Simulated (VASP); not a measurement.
The cell holds one Pt (fcc) (210) slab, with vacuum along c, ions free to move until forces fall under 0.03 eV/Å, no reconstruction beyond this cell, dipole correction on.

Here is the system:

```
CELL_PARAMETERS angstrom
      4.85822     0.00000     0.00000
      3.23882     3.62111     0.00000
      0.00000     0.00000    25.82262
ATOMIC_POSITIONS crystal
  Pt 0.34601 0.34601 0.31872
  Pt 0.65159 0.65159 0.34284
  Pt 0.95820 0.95820 0.37658
  Pt 0.24857 0.24857 0.41591
  Pt 0.54726 0.54726 0.44778
  Pt 0.84985 0.84985 0.48322
  Pt 0.15015 0.15015 0.51678
  Pt 0.45274 0.45274 0.55222
  Pt 0.75143 0.75143 0.58409
  Pt 0.04180 0.04180 0.62342
  Pt 0.34841 0.34841 0.65716
  Pt 0.65399 0.65399 0.68128
```

Method: PBE GGA, VASP's PBE PAW potentials (set 64) (plane waves; VASP). Numerical set-up: 400 eV cut-off, 8×8×1 Γ-centred mesh, first-order Methfessel-Paxton smearing of 0.10 eV, potentials Pt.

Slab and bulk use different k-meshes, so the surface energy is good to a few per cent at best. Unless said otherwise, spin-orbit coupling is left out, though it shifts the bands of the heavy elements here.

```
Property                                                    Result
------------------------  ----------------------------------------
surface energy                                          117 meV/Å²
work function                                              5.31 eV
band gap (on the k-mesh)  none (metal, semimetal or under 0.01 eV)
```

The cell is a thin slab with vacuum, built from Pt (fcc): (210) face.
